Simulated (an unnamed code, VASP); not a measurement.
# CuF in two plane-wave programs

One calculation is typed for both programs; each brings its own data sets. How far apart do they land? The cell is generated by rule, not measured, and may not be a known phase. The cell is taken from a series of runs on this material, whose earlier steps may have relaxed, scaled, displaced or heated it; both programs get it as it stands.

Main program and level: unnamed code; plane waves, with VASP 6.6.1 beside it; r2SCAN.

The structure was built from a prototype and need not be the compound's stable phase.

## 1. Set-up

The structure is orthorhombic, space group Cmme (No. 67). Conventional cell: a = 5.477 Å, b = 10.954 Å, c = 2.738 Å, α = 90.00°, β = 90.00°, γ = 90.00°. Nearest to Cu lie 8 F at 2.33 to 2.42 Å. Nearest to F lie 8 Cu at 2.33 to 2.42 Å. Farther neighbours and most contacts between anions are not listed.

## 2. VASP: single point, r2SCAN

With cell and atoms fixed, the geometry can't cause a difference; cores, projectors, grids and the points listed under the comparison can.

Lines of VASP's logs that name or quote its potential files are left out.

Contents of INCAR:

```
SYSTEM = CuF
PREC = Accurate
ENCUT = 660
EDIFF = 1E-06
NELM = 120
ISMEAR = 1
SIGMA = 0.15
LREAL = .FALSE.
ALGO = Normal
METAGGA = R2SCAN
LASPH = .TRUE.
NBANDS = 44
LORBIT = 11
LWAVE = .FALSE.
LCHARG = .FALSE.
ISIF = 2
GGA_COMPAT = .FALSE.
LMIXTAU = .TRUE.
KPAR = 2
```

Contents of POSCAR:

```
CuF
1.0
   -2.7384665451      0.0000000000      0.0000000000
    0.0000000000      0.0000000000     -5.4769330902
    0.0000000000     -5.4769330902     -2.7384665451
Cu F
4 4
Direct
    0.0000000000      0.7500000000      0.5000000000
    0.0000000000      0.2500000000      0.5000000000
    0.0000000000      0.5000000000      0.0000000000
    0.0000000000      0.0000000000      0.0000000000
    0.4707865703      0.6250000000      0.2500000000
    0.5292134297      0.1250000000      0.2500000000
    0.5292134297      0.3750000000      0.7500000000
    0.4707865703      0.8750000000      0.7500000000
```

Contents of KPOINTS:

```
Automatic mesh
0
Gamma
12 6 6
0 0 0
```

Potentials, in the order of the species: Cu and F (PBE family, release 64).

Started as:

```
$ mpirun -np 2 vasp_std
```

Numbers of over 12 decimals in the logs are rounded to 6 here.

Log:

```text
[banner, memory and clock lines left out]
running    2 mpi-ranks, on    1 nodes
 distrk:  each k-point on    1 cores,    2 groups
 distr:  one band on    1 cores,    1 groups

 POSCAR found type information on POSCAR CuF
 POSCAR found :  2 types and       8 ions
|                                                                             |
|               ----> ADVICE to this user running VASP <----                  |
|                                                                             |
|     You enforced a specific xc type in the INCAR file but a different       |
|     [... a line on the potential file left out ...]
|     I HOPE YOU KNOW WHAT YOU ARE DOING!                                     |
|                                                                             |

 LDA part: xc-table for (None), standard interpolation
 POSCAR, INCAR and KPOINTS ok, starting setup
 FFT: planning ... GRIDC
 FFT: planning ... GRID_SOFT
 FFT: planning ... GRID
 WAVECAR not read
 entering main loop
       N       E                     dE             d eps       ncg     rms          rms(c)
DAV:   1     0.984885343674E+03    0.98489E+03   -0.39995E+04  8288   0.322E+03
DAV:   2     0.133697287170E+03   -0.85119E+03   -0.81193E+03  8036   0.671E+02
DAV:   3    -0.651765873052E+02   -0.19887E+03   -0.19096E+03  9704   0.320E+02
DAV:   4    -0.821854266139E+02   -0.17009E+02   -0.16499E+02 12212   0.101E+02
DAV:   5    -0.824579066334E+02   -0.27248E+00   -0.27145E+00 11800   0.163E+01    0.128E+01
DAV:   6    -0.703369559345E+02    0.12121E+02   -0.44142E+01 11496   0.978E+01    0.118E+01
DAV:   7    -0.608206689498E+02    0.95163E+01   -0.81474E+00 10748   0.556E+01    0.447E+00
DAV:   8    -0.623636775449E+02   -0.15430E+01   -0.25068E+00 11804   0.233E+01    0.110E+00
DAV:   9    -0.623918835076E+02   -0.28206E-01   -0.81940E-01  9204   0.983E+00    0.177E+00
DAV:  10    -0.626606988638E+02   -0.26882E+00   -0.11727E-01 11692   0.537E+00    0.991E-01
DAV:  11    -0.629563927346E+02   -0.29569E+00   -0.63919E-01 10088   0.957E+00    0.996E-01
DAV:  12    -0.630094122592E+02   -0.53020E-01   -0.43883E-02 11108   0.223E+00    0.678E-01
DAV:  13    -0.630123593199E+02   -0.29471E-02   -0.96467E-03 12516   0.104E+00    0.394E-01
DAV:  14    -0.630029663789E+02    0.93929E-02   -0.45066E-03 12044   0.869E-01    0.225E-01
DAV:  15    -0.630148707239E+02   -0.11904E-01   -0.61414E-03 10940   0.960E-01    0.718E-02
DAV:  16    -0.630157333492E+02   -0.86263E-03   -0.16979E-03 10688   0.446E-01    0.554E-02
DAV:  17    -0.630157179296E+02    0.15420E-04   -0.22244E-04 12104   0.207E-01    0.234E-02
DAV:  18    -0.630157117447E+02    0.61848E-05   -0.84532E-05  9988   0.888E-02    0.655E-03
DAV:  19    -0.630157116001E+02    0.14460E-06   -0.19303E-06  7092   0.123E-02
   1 F= -.63015712E+02 E0= -.63027118E+02  d E =0.342206E-01
```

Hardware: 2 MPI ranks of Intel Xeon 6975P-C (Granite Rapids), shared host.

Parts of OUTCAR (step 2):

```text
ion  position               nearest neighbor table
   1  0.000  0.750  0.500-   5 2.33   6 2.33   7 2.33   8 2.33   2 2.74   3 2.74   4 2.74   2 2.74

  LATTYP: Found a base centered orthorhombic cell.
 ALAT       =     5.4769330902
 B/A-ratio  =     2.0000000000
 C/A-ratio  =     0.5000000000

 Subroutine GETGRP returns: Found  8 space group operations
 (whereof  4 operations were pure point group operations)

The static configuration has the point symmetry C_2h.
 The point group associated with its full space group is D_2h.

 Found     91 irreducible k-points:

   k-points           NKPTS =     91   k-points in BZ     NKDIM =     91   number of bands    NBANDS=     44

   dimension x,y,z NGX =    24 NGY =   48 NGZ =   54
   dimension x,y,z NGXF=    48 NGYF=   96 NGZF=  108

   ENCUT  =  660.0 eV  48.51 Ry    6.96 a.u.   5.74 11.47 12.83*2*pi/ulx,y,z

   NELECT =      72.0000    total number of electrons

 k-points in reciprocal lattice and weights: Automatic mesh
   0.00000000  0.00000000  0.00000000       0.002
   0.08333333  0.00000000  0.00000000       0.005
   0.16666667  0.00000000  0.00000000       0.005
   0.25000000  0.00000000  0.00000000       0.005
   0.33333333  0.00000000  0.00000000       0.005
   0.41666667  0.00000000  0.00000000       0.005
   0.50000000  0.00000000  0.00000000       0.002
   0.00000000  0.16666667  0.00000000       0.009
   0.08333333  0.16666667  0.00000000       0.019
[...]
0.41666667  0.00000000  0.50000000       0.005
   0.50000000  0.00000000  0.50000000       0.002

 average (electrostatic) potential at core
       1 -69.9199       2 -69.9199       3 -69.9189       4 -69.9189       5 -79.5279
       6 -79.5279       7 -79.5279       8 -79.5279

 E-fermi :   4.8867

 k-point     1 :       0.0000    0.0000    0.0000
  band No.  band energies     occupation
    ...
     33       4.5375      2.00482
     34       4.5580      2.00821
     35       4.5730      2.01177
     36       4.6667      2.05826
     37       4.6870      2.06791
     38       9.6221      0.00000
     39      10.0438      0.00000
     40      10.0461      0.00000
     41      10.1764      0.00000
     42      11.7277      0.00000
    ...

 k-point     2 :       0.0833    0.0000    0.0000
  band No.  band energies     occupation
    ...
     33       4.5421      2.00545
     34       4.5747      2.01224
     35       4.5821      2.01449
     36       4.5935      2.01847
     37       4.6613      2.05510
     38       9.9251      0.00000
     39      10.0547      0.00000
     40      10.0569      0.00000
     41      10.1503      0.00000
     42      11.8320      0.00000
    ...

 k-point     3 :       0.1667    0.0000    0.0000
  band No.  band energies     occupation
    ...
     33       4.5882      2.01652
     34       4.6366      2.03997
     35       4.6493      2.04777
     36       4.6598      2.05420
     37       4.6906      2.06905
     38      10.0914      0.00000
     39      10.0954      0.00000
     40      10.0974      0.00000
     41      10.7078      0.00000
     42      12.1136      0.00000
    ...

  Total       -0.0508644     -0.0952949     -0.0857556      0.0000000      0.0000000      0.0000000
  in kB       -0.9920690     -1.8586506     -1.6725946      0.0000000      0.0000000      0.0000000
  external PRESSURE =      -1.5077714 kB  Pullay stress =       0.0000000 kB

  energy-cutoff  :      660.00
  volume of cell :       82.15
      direct lattice vectors                 reciprocal lattice vectors
    -2.738466545  0.000000000  0.000000000    -0.365167872  0.000000000  0.000000000
     0.000000000  0.000000000 -5.476933090     0.000000000  0.091291968 -0.182583936
     0.000000000 -5.476933090 -2.738466545     0.000000000 -0.182583936  0.000000000

 POSITION                                       TOTAL-FORCE (eV/Angst)
 -----------------------------------------------------------------------------------
      0.00000     -2.73847     -5.47693         0.000000      0.000000      0.000000
      0.00000     -2.73847     -2.73847        -0.000000      0.000000     -0.000000
      0.00000      0.00000     -2.73847         0.000000      0.000000      0.000000
      0.00000      0.00000      0.00000         0.000000      0.000000     -0.000000
     -1.28923     -1.36923     -4.10770         0.073399      0.001415      0.000000
     -1.44923     -1.36923     -1.36923        -0.073399      0.001415      0.000000
     -1.44923     -4.10770     -4.10770        -0.073399     -0.001415     -0.000000
     -1.28923     -4.10770     -6.84617         0.073399     -0.001415     -0.000000
 -----------------------------------------------------------------------------------
    total drift:                               -0.000000     -0.000000     -0.000000

  FREE ENERGIE OF THE ION-ELECTRON SYSTEM (eV)
  ---------------------------------------------------
  free  energy   TOTEN  =       -63.0157116001 eV

  energy  without entropy=      -63.0499321531  energy(sigma->0) =      -63.02711845

 total charge
# of ion       s       p       d       tot
------------------------------------------
    1        0.198   0.151   9.453   9.803
    2        0.198   0.151   9.453   9.803
    3        0.198   0.151   9.453   9.803
    4        0.198   0.151   9.453   9.803
    5        1.749   4.318   0.000   6.067
    6        1.749   4.318   0.000   6.067
    7        1.749   4.318   0.000   6.067
    8        1.749   4.318   0.000   6.067
--------------------------------------------------
tot          7.786  17.877  37.814  63.478

[... 3 further parts left out ...]
```

Oxides and halides of Cu are often magnetic insulators, and a metal at this level, without U or exact exchange, may be an artefact.

## 3. The unnamed code: single point, r2SCAN

The unnamed code runs on its default PAW (the set named soft_2) files.

The same cell, functional, mesh and smearing now go to the unnamed code, which takes its cutoff from its data sets.

Contents of input.yaml:

```yaml
crystal:
  lattice:
    - [-2.7384665451, 0.0, 0.0]
    - [0.0, 0.0, -5.4769330902]
    - [0.0, -5.4769330902, -2.7384665451]
  atoms:
    - { symbol: Cu, position: [0.0, 0.75, 0.5] }
    - { symbol: Cu, position: [0.0, 0.25, 0.5] }
    - { symbol: Cu, position: [0.0, 0.5, 1.0] }
    - { symbol: Cu, position: [0.0, 1.0, 1.0] }
    - { symbol: F, position: [0.4707865703, 0.625, 0.25] }
    - { symbol: F, position: [0.5292134297, 0.125, 0.25] }
    - { symbol: F, position: [0.5292134297, 0.375, 0.75] }
    - { symbol: F, position: [0.4707865703, 0.875, 0.75] }
kpoints:
  mp_grid: { grid: [12, 6, 6] }
hamiltonian:
  xc: r2scan
scf:
  occupations: { method: methfessel_paxton, width: 0.15 }
output:
  forces: true
  stress: true
  eigenvalues: true
```

Started as:

```
$ dft run input.yaml --threads 4 --pin off --max-ram 7168MiB --backend cpu --events-out ev --progress --plain --runs-dir out
```

Log:

```text
Engine: dft, aarch64-unknown-linux-gnu
Pseudopotentials: kind: paw
Pseudopotential: Cu, paw, valence charge 19, recommended cutoff 500 eV (meta_gga), Cu.paw
Pseudopotential: F, paw, valence charge 7, recommended cutoff 500 eV (meta_gga), F.paw
Functional definition: r2SCAN
  parameter k0 = 0.174
  parameter k1 = 0.065
  parameter a1 = 4.9479
  exchange = r2scan_x(k0 = k0, k1 = k1, a1 = a1)
  correlation = r2scan_c
Crystal: 8 atoms, lattice volume = 82.145 Å³
Basis set: ecut = 500 eV, 2031 PW (Γ), exchange–correlation on 80×160×180 points (64 copies of the dense FFT grid, shifted against one another)
Bands: 63, of which v1, the nominal top of the filled ones, is band 52 counted from 1 (51 counted from 0)
Symmetry: 8 space group operations
Space group: Cmme (ITA 67), of the structure as read, at distance tolerance 4.3e-5 Å
k-points: 91 of 432
Non-local potential: Cu, projectors of the file, l = 0: 3, l = 1: 2, l = 2: 3, l = 3: 1
Non-local potential: F, projectors of the file, l = 0: 2, l = 1: 2, l = 2: 1
PAW form: soft (Blöchl's): semilocal exchange-correlation on the pseudo side does not see the compensation charge
PAW frozen core: Cu, regenerated for the run's functional (the file was generated under x = pbe(κ = 0.804, μ = 0.219515), c = pbe(β = 0.066725))
PAW frozen core: F, regenerated for the run's functional (the file was generated under x = pbe(κ = 0.804, μ = 0.219515), c = pbe(β = 0.066725))
PAW one-centre angular grid: Cu, 590 points (default); XC on 160 Gauss nodes
PAW one-centre angular grid: F, 302 points (default); XC on 160 Gauss nodes
Initial density: superposition of atomic densities (neutral atoms: chi_scale 0, normalization atom), corrected by the library's trained network
Initial wavefunctions: pseudopotential atomic-orbital guess
Functional: x = r2scan, c = r2scan; τ floored in thin density (d = 2e-4 eV/Å³)
SCF iter   1: F=—  HF=-29759.659030 eV  |F-HF|=—  |Δ(HF+E_count)|=         —  Δρ=4.43e-2  dr2=8.90e-1  dr2_τ=7.66e-2  ethr=1.77e-3  ⟨swp⟩=4.6  Hψ=17777  notcnv=0  defer=20
preconditioner: auto → Kerker (q_TF=auto, 2.838 Å⁻¹)  [metal: Δε(μ)=0.004 eV  Ē_g=13.285 eV  σ=0.150 eV  W_gap=0.02  n_scr=32 (ndim 8)  ℏωp=34.8 eV  f_vac=0.000  D(μ)=6.10/eV (n_scr^D=70)]
SCF iter   2: F=—  HF=-29759.604802 eV  |F-HF|=—  |Δ(HF+E_count)|=   5.42e-2  S|Δr|=    0.00e0  Δρ=1.22e-2  dr2=6.02e-2  dr2_τ=1.37e-2  ethr=8.56e-4  ⟨swp⟩=2.0  Hψ=8974  notcnv=0  defer=489
SCF iter   3: F=—  HF=-29759.555265 eV  |F-HF|=—  |Δ(HF+E_count)|=   4.95e-2  S|Δr|=    0.00e0  Δρ=1.20e-2  dr2=7.53e-2  dr2_τ=1.51e-3  ethr=5.79e-5  ⟨swp⟩=2.0  Hψ=10476  notcnv=0  defer=489
SCF iter   4: F=—  HF=-29759.541104 eV  |F-HF|=—  |Δ(HF+E_count)|=   1.42e-2  S|Δr|=    0.00e0  Δρ=4.29e-3  dr2=1.12e-2  dr2_τ=4.52e-4  ethr=5.79e-5  ⟨swp⟩=1.1  Hψ=6653  notcnv=0  defer=486
SCF iter   5: F=—  HF=-29759.540911 eV  |F-HF|=—  |Δ(HF+E_count)|=   1.94e-4  S|Δr|=    0.00e0  Δρ=5.02e-3  dr2=1.65e-2  dr2_τ=1.29e-4  ethr=1.08e-5  ⟨swp⟩=2.0  Hψ=7079  notcnv=0  defer=486
SCF iter   6: F=—  HF=-29759.539954 eV  |F-HF|=—  |Δ(HF+E_count)|=   9.56e-4  S|Δr|=    0.00e0  Δρ=9.36e-4  dr2=3.62e-4  dr2_τ=3.07e-5  ethr=1.08e-5  ⟨swp⟩=2.3  Hψ=6628  notcnv=0  defer=486
SCF iter   7: F=—  HF=-29759.540219 eV  |F-HF|=—  |Δ(HF+E_count)|=   2.64e-4  S|Δr|=    0.00e0  Δρ=2.67e-4  dr2=4.35e-5  dr2_τ=2.50e-6  ethr=3.48e-7  ⟨swp⟩=2.0  Hψ=7134  notcnv=0  defer=486
SCF iter   8: F=—  HF=-29759.540194 eV  |F-HF|=—  |Δ(HF+E_count)|=   2.52e-5  S|Δr|=    0.00e0  Δρ=8.77e-5  dr2=2.55e-6  dr2_τ=3.03e-7  ethr=4.19e-8  ⟨swp⟩=2.0  Hψ=7566  notcnv=0  defer=486
SCF iter   9: F=—  HF=-29759.540195 eV  |F-HF|=—  |Δ(HF+E_count)|=   1.55e-6  S|Δr|=    0.00e0  Δρ=3.94e-5  dr2=5.92e-7  dr2_τ=4.73e-8  ethr=2.46e-9  ⟨swp⟩=2.0  Hψ=6916  notcnv=0  defer=486
SCF iter  10: F=—  HF=-29759.540195 eV  |F-HF|=—  |Δ(HF+E_count)|=   1.96e-7  S|Δr|=    0.00e0  Δρ=1.29e-5  dr2=1.33e-7  dr2_τ=1.30e-9  ethr=5.69e-10  ⟨swp⟩=2.1  Hψ=7462  notcnv=0  defer=486
SCF iter  11: F=-29759.540195 eV  HF=-29759.540195 eV  |F-HF|=3.71e-9  |Δ(HF+E_count)|=   3.91e-9  S|Δr|=    0.00e0  Δρ=3.74e-6  dr2=6.97e-9  dr2_τ=1.35e-10  ethr=9.62e-11  ⟨swp⟩=7.6  Hψ=20491  notcnv=0
SCF 1 converged in 11 iterations: F = -29759.540195 eV  dr2 = 6.97e-9
  greatest PAW one-centre occupation: 1.001 electrons in one spin orbital (limit 2), on the Cu atom at site 3 (counted from 0), in its partial waves of l = 1
SCF converged after 11 iterations
Stability not checked: this state was not tested for a lower state beside it, because cold or Methfessel-Paxton smearing, or corrected tetrahedra, fill the levels in a way that the test cannot read (fill_not_monotonic; see scf.lower_state_search)
Free energy (F): -29759.540195 eV
Harris-Foulkes:  -29759.540195 eV  (|F-HF|=3.71e-9)
Internal energy: -29759.575783 eV  (E = F + TS)
E sigma→0 (E₀):  -29759.549092 eV
Entropy (-TS):   0.035588 eV (4.448 meV/atom)
Fermi energy:    11.321342 eV
Step filling:    the computed levels leave a gap of 0.0001 eV = 0.0 smearing widths at the electron count; against every level under it full and every level over it empty, smearing changes F+E_penalty+E_count by +8.955 meV and its σ→0 estimate by +0.058 meV
--- Per-component energies (eV) ---
  E_band       = -1795.492005
  E_kinetic    = 2034.634457
  E_local      = -19564.922860  (includes V_loc(G=0)·N_el)
  E_nonlocal   = 1976.247743
  E_hartree    = 8519.295252
  E_xc         = -637.891833
  E_vxc        = -937.635887  (∫ρ·V_xc dr)
  E_paw        = -7613.013551  (= ΣΔE_a)
  E_vpaw       = -2407.509579  (= ΣTr[D̂ρ^β])
  E_aug_tail   = 0.004493  (compensation charges beyond the density's cutoff)
  E_vtau       = 65.093863  (kinetic-family band-sum trace: ∫τ·v_τ [+ j·A + Jᵃ·Aᵃ] dr)
  E_ewald      = -14472.599487
  E_core_change = -1.329998  (= ΣΔE_core)
  E_smearing   = 0.035588  (= −TS)
  E_closure    = -0.000000  (closes the sum)
  Σ components = -29759.540195   (vs F -29759.540195, Δ=0.00e0)
--- Forces (eV/Å), atoms counted from 1 ---
  atom   1  Cu     0.00000000     0.00000000     0.00000000
  atom   2  Cu     0.00000000    -0.00000000     0.00000000
  atom   3  Cu     0.00000000     0.00000000     0.00000000
  atom   4  Cu     0.00000000     0.00000000     0.00000000
  atom   5  F      0.07833545     0.00107585    -0.00000000
  atom   6  F     -0.07833545     0.00107585     0.00000000
  atom   7  F     -0.07833545    -0.00107585    -0.00000000
  atom   8  F      0.07833545    -0.00107585     0.00000000
  max |Σ_I F_I| component: 1.08e-19 eV/Å
--- Stress (GPa, compression-positive) ---
        0.216563       0.000000       0.000000
        0.000000       0.158100       0.000000
        0.000000       0.000000       0.176044
  P = ⅓ Tr σ = 0.1836 GPa (1.836 kbar)
--- Band table (eV; the first three rows and the last of 91) ---
  k-point 0: bands = [... 48 lower, 10.9781, 10.9951, 11.0110, 11.1073, 11.1272, 16.0949, 16.5099, 16.5122, ... 7 higher]
  k-point 1: bands = [... 48 lower, 10.9762, 10.9766, 11.0974, 11.1122, 11.1368, 14.7576, 16.5514, 16.5531, ... 7 higher]
  k-point 2: bands = [... 48 lower, 11.0002, 11.0728, 11.0865, 11.1643, 11.2706, 13.3782, 16.3893, 16.6122, ... 7 higher]
  k-point 90: bands = [... 48 lower, 11.1390, 11.1488, 11.1653, 11.3211, 16.5133, 16.5988, 16.7464, 17.2997, ... 7 higher]
```

Wall time 15 s (4 threads of Arm Neoverse V1, shared host).

The run ends at a pressure of 0.18 GPa, with forces up to 0.078 eV/Å.

## 4. Differences

Known differences besides the potentials themselves: VASP keeps PBE cores, the unnamed code makes them for the functional; the data sets hold 104 valence electrons in the unnamed code (on its default PAW (the set named soft_2) files) and 72 in VASP; the cutoff is 500 eV in the unnamed code and 660 eV in VASP. Total energies have different zeros and are not compared.

Both answers:

```
      quantity  unnamed  VASP  difference
pressure (GPa)    0.18  -0.15       +0.33
```

Forces (eV/Å; atoms numbered as in POSCAR):

```
atom        unnamed x, y, z           VASP x, y, z
 Cu1    0.000, 0.000, 0.000    0.000, 0.000, 0.000
 Cu2    0.000, 0.000, 0.000    0.000, 0.000, 0.000
 Cu3    0.000, 0.000, 0.000    0.000, 0.000, 0.000
 Cu4    0.000, 0.000, 0.000    0.000, 0.000, 0.000
  F5    0.078, 0.001, 0.000    0.073, 0.001, 0.000
  F6   -0.078, 0.001, 0.000   -0.073, 0.001, 0.000
  F7  -0.078, -0.001, 0.000  -0.073, -0.001, 0.000
  F8   0.078, -0.001, 0.000   0.073, -0.001, 0.000
```

The forces differ by 2.0 meV/Å r.m.s., which is 6.7 % of the r.m.s. force of 0.030 eV/Å (both taken over all components).

## 5. Results

| Item | Value |
| --- | --- |
| difference in pressure (single point, r2SCAN) | 0.33 GPa |

What this shows: The difference in pressure is 0.33 GPa (single point, r2SCAN), within the 1 GPa picked in this series as the mark of a large difference. The data sets hold unlike numbers of valence electrons (104 in the unnamed code and 72 in VASP), so part of the differences may come from the potentials. Such differences can come from data sets, numerical settings and the points named under the comparisons, not from the functional's error against experiment.

[Lines on the potential files, build, host, timing and source positions are cut from VASP's logs without a mark.]

[Logs are printed without paths, hosts, clocks, repeated set-up lines and the standing remarks that a program may print on its own settings, such as how far it seeks lower states.]

[Hosts, paths, dates, database ids (printed as entryN), source tags and the programs' standing remarks are cut or masked in the printed files.]

[VASP runs that did not converge can be left out without a line of their own.]
